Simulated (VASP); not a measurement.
Data:

```xyz
4
Lattice="1.8972 -3.2860 0.0000 1.8972 3.2860 0.0000 0.0000 0.0000 5.8140" Properties=species:S:1:pos:R:3 pbc="T T T"
Mn     0.0000     0.0000     2.9070
Mn     0.0000     0.0000     0.0000
As     1.8972     1.0954     1.4535
As     1.8972    -1.0954     4.3605
```
Starting moments (μB, in the order of the record's atoms Mn Mn As As): 3.6 3.6 0.0 0.0.

The numbers are results of PBE GGA + U (Dudarev), VASP's PBE PAW potentials (set 64) (plane waves; VASP), not measurements. Numerical set-up: 400 eV cut-off, 8×8×5 Γ-centred mesh, first-order Methfessel-Paxton smearing of 0.10 eV, potentials Mn_pv As, U − J: Mn 5.00 eV.

The moments were started parallel, and other spin orders were not tried in this run.

Q: Estimate the cell moment, energy per atom (σ→0), pressure, band gap (on the k-mesh) with the smallest direct gap where there is one.

A: 
The band gap (on the k-mesh) is none (metal, semimetal or under 0.01 eV) and the cell moment is 8.06 μB. The energy per atom (σ→0) comes out as -5.838 eV/atom and the pressure is 75.0 kbar.

Q: Give the moment on each site (PAW-sphere projection).

A: 
| site | moment (μB) |
|---|---|
| Mn1 | 4.30 |
| Mn2 | 4.30 |
| As3 | -0.26 |
| As4 | -0.26 |

Total energies compare only between runs with the same potentials, cut-off and functional.

The compound is MnAs in the NiAs type structure. The cell was not relaxed at this level. The run is one of a series of settings (LDAU = .TRUE., LDAUJ = 0 0, LDAUL = 2 -1, LDAUTYPE = 2, LDAUU = 5.0 0 against the base run), some of them coarse on purpose.
